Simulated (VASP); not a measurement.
Method: LDA (Ceperley-Alder, Perdew-Zunger), VASP's LDA PAW potentials (set 64) (plane waves; VASP).

VASP ran on this input.

KPOINTS:
```
Automatic mesh
0
Gamma
8 8 8
0 0 0
```

### INCAR
```
ALGO=Normal
EDIFF=1E-6
ENCUT=400
ISIF=2
ISMEAR=-1
LASPH=.TRUE.
LCHARG=.FALSE.
LREAL=.FALSE.
LWAVE=.FALSE.
NELM=100
PREC=Accurate
SIGMA=0.1
SYSTEM=Be2B
```

**POSCAR**
```
Be2B
1
    0.0000000000     2.3350000000     2.3350000000
    2.3350000000     0.0000000000     2.3350000000
    2.3350000000     2.3350000000     0.0000000000
Be B
2 1
Direct
  0.2500000000   0.2500000000   0.2500000000
  0.7500000000   0.7500000000   0.7500000000
  0.0000000000   0.0000000000   0.0000000000
```

POTCAR, in this order: Be B (LDA.64 set). Program: vasp_std.

Output

### OSZICAR
```
       N       E                     dE             d eps       ncg     rms          rms(c)
DAV:   1    -0.498359773466E+01   -0.49836E+01   -0.26134E+03   406   0.655E+02
DAV:   2    -0.159599641457E+02   -0.10976E+02   -0.10574E+02   637   0.757E+01
DAV:   3    -0.160637073318E+02   -0.10374E+00   -0.10351E+00   476   0.893E+00
DAV:   4    -0.160638647713E+02   -0.15744E-03   -0.15744E-03   658   0.306E-01
DAV:   5    -0.160638647876E+02   -0.16316E-07   -0.15985E-07   490   0.254E-03    0.293E+00
DAV:   6    -0.157152649010E+02    0.34860E+00   -0.77808E-01   441   0.512E+00    0.137E+00
DAV:   7    -0.156555728384E+02    0.59692E-01   -0.16725E-01   518   0.238E+00    0.535E-01
DAV:   8    -0.156499432728E+02    0.56296E-02   -0.50595E-03   469   0.651E-01    0.295E-02
DAV:   9    -0.156499500827E+02   -0.68099E-05   -0.25629E-05   567   0.473E-02    0.196E-02
DAV:  10    -0.156499484738E+02    0.16088E-05   -0.42013E-06   539   0.219E-02    0.920E-04
DAV:  11    -0.156499484713E+02    0.24739E-08   -0.19958E-07   315   0.293E-03
   1 F= -.15649948E+02 E0= -.15639255E+02  d E =-.213861E-01
```

### OUTCAR
```
------------------------ aborting loop because EDIFF is reached ----------------------------------------
  FORCE on cell =-STRESS in cart. coord.  units (eV):
  Direction    XX          YY          ZZ          XY          YZ          ZX
  --------------------------------------------------------------------------------------
  Total       -2.1580334     -2.1580334     -2.1580334      0.0000000     -0.0000000      0.0000000
  in kB     -135.7932215   -135.7932215   -135.7932215      0.0000000     -0.0000000      0.0000000
  external PRESSURE =    -135.7932215 kB  Pullay stress =       0.0000000 kB
  volume of cell :       25.46
      direct lattice vectors                 reciprocal lattice vectors
     0.000000000  2.335000000  2.335000000    -0.214132762  0.214132762  0.214132762
     2.335000000  0.000000000  2.335000000     0.214132762 -0.214132762  0.214132762
     2.335000000  2.335000000  0.000000000     0.214132762  0.214132762 -0.214132762
  FREE ENERGIE OF THE ION-ELECTRON SYSTEM (eV)
  ---------------------------------------------------
  free  energy   TOTEN  =       -15.6499484713 eV

  energy  without entropy=      -15.6285624050  energy(sigma->0) =      -15.63925544
```
(Selected blocks of OUTCAR.)

**OUTCAR**
```
 val. band max:        4.4945536281   @ k =  -0.1250   0.1250   0.0000

 cond. band min:       4.6570204362   @ k =   0.2500   0.1250   0.0000


 Fermi energy:         4.5494267922

 k-point     1 :       0.0000    0.0000    0.0000
  band No.  band energies     occupation
      1      -6.2882      2.00000
      2       7.2240      0.00000
      3       7.2240      0.00000
      4       7.2240      0.00000
      5       8.8479      0.00000
      6       8.8479      0.00000
      7       8.8479      0.00000

 k-point     2 :       0.1250    0.0000    0.0000
  band No.  band energies     occupation
      1      -6.0522      2.00000
      2       5.0874      0.00918
      3       6.5479      0.00000
      4       6.5479      0.00000
      5       9.6634      0.00000
      6       9.6634      0.00000
      7      10.4670      0.00000

 k-point     3 :       0.2500    0.0000    0.0000
  band No.  band energies     occupation
      1      -5.3484      2.00000
      2       2.3331      2.00000
      3       5.7494      0.00001
      4       5.7494      0.00001
      5      10.2886      0.00000
      6      10.2886      0.00000
      7      11.8407      0.00000

 k-point     4 :       0.3750    0.0000    0.0000
  band No.  band energies     occupation
      1      -4.2091      2.00000
      2      -0.1289      2.00000
      3       5.2747      0.00141
      4       5.2747      0.00141
      5       9.9743      0.00000
      6       9.9743      0.00000
      7      12.5530      0.00000

 k-point     5 :       0.5000    0.0000    0.0000
  band No.  band energies     occupation
      1      -3.1286      2.00000
      2      -1.6618      2.00000
      3       5.1237      0.00639
      4       5.1237      0.00639
      5       9.7370      0.00000
      6       9.7370      0.00000
      7      12.7756      0.00000

 k-point     6 :       0.1250    0.1250    0.0000
  band No.  band energies     occupation
      1      -5.9738      2.00000
...
```

At this cut-off the stress carries a Pulay error, which pulls relaxed volumes low.

The structure comes from a measured Be2B entry of the Crystallography Open Database, whose conditions weren't checked. The cell was not relaxed at this level. The run is one of a series of settings (GGA removed, POTCAR Be B (LDA.64 set) against the base run), some of them coarse on purpose. The electron count is odd and the run is not spin-polarised, which forces a metal.
